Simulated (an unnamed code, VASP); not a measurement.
# Two plane-wave programs on CsNbCl2

```
Cs Nb Cl
1.0
     3.37377    0.00000    0.00000
     0.00000    3.37377    0.00000
     0.00000    0.00000    8.23913
Cs Nb Cl
1 1 2
Direct
  0.50000 0.50000 0.50000
  0.50000 0.50000 0.00000
  0.00000 0.00000 0.82089
  0.00000 0.00000 0.17911
```

Change from the starting cell: species swapped into the Er2GaCu type (P4/mmm, No. 123).

Alike in both runs: functional PBE; k mesh 4 × 4 × 2; occupations gaussian, width 0.1 eV; no spin polarisation.

The unnamed code relaxed the structure, and its values are those at the end. VASP's run is a single point on that final structure, the one shown.

|  | VASP | unnamed code |
| --- | --- | --- |
| version | VASP 6.6.1 | unnamed code |
| potentials or method | VASP PAW PBE potentials, release 64 (Cs_sv, Nb_sv, Cl) | scalar-relativistic, plane waves, PAW |
| plane-wave cutoff (eV) | 520 | 420 |
| valence electrons in the cell | 36 | 36 |

```tsv
	VASP	unnamed code	unnamed code less VASP
gap on the k mesh at the Fermi level (eV)	none	none	-
pressure (GPa)	0.1	0.0	-0.11
rms of the force components (eV/Å)	0.003	0.000	-0.0026
```

A gap of «none» marks a metal or a gap that the smearing closes.

Caveats: the k mesh is coarse (spacing up to 0.47 Å⁻¹), so the values aren't converged. The runs have no spin-orbit coupling, so splittings on Cs are missing.

Cost of the runs:

|  | unnamed code | VASP |
| --- | --- | --- |
| wall time | 25 s | not given |
| run on | 1 thread | 1 core |
| processor | AMD EPYC 7R43 (Zen 3) | AMD EPYC 9R45 (Zen 5) |
| launch command | `dft run input.yaml --threads 1 --pin off --max-ram 2048MiB --backend cpu --events-out ev --progress --plain --runs-dir out` | `mpirun -np 1 vasp_std > vasp.out` |

Each run was timed once on a host shared with other jobs, which can slow it. The unnamed code's time covers its whole relaxation, of 9 steps. The unnamed code was a development build.
